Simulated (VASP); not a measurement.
RuRh (an interface model), 8 atoms in the cell. The cell holds a interface, 8 atoms: a = 2.690 Å, b = 2.690 Å, c = 27.670 Å, α = 90.00°, β = 90.00°, γ = 120.00°. The cell was built by a generator and needn't be a form met in nature.

| Property | Result |
| --- | --- |
| Program | VASP 6.6.1 |
| Task | work function |
| Functional | PBEsol |
| Potentials or basis | VASP PAW PBE potentials, release 64 (Ru_pv, Rh_pv) |
| Cutoff | 520 eV |
| k mesh | 14 × 14 × 1 |
| Occupations | methfessel-paxton, width 0.1 eV |
| Spin | no spin polarisation |
| Dipole correction | yes |
| Further INCAR settings | ALGO = Normal; EDIFF = 1e-06 |

Potentials or basis: VASP PAW PBE potentials, release 64 (Ru_pv, Rh_pv).

Launch:

```sh
$ cat potpaw_PBE.64/Ru_pv/POTCAR potpaw_PBE.64/Rh_pv/POTCAR > POTCAR
$ mpirun -np 2 vasp_std > vasp.out
```

Hardware: 2 MPI ranks on Intel(R) Xeon(R) Platinum 8488C (Sapphire Rapids), on a shared host.

**Question.** Estimate the wall time of this run.

**Answer.** Wall time 7.3 min on 2 MPI ranks on Intel(R) Xeon(R) Platinum 8488C (Sapphire Rapids), on a shared host, peak memory 0.4 GiB a rank. Counts: scf iterations 40, k points 24.
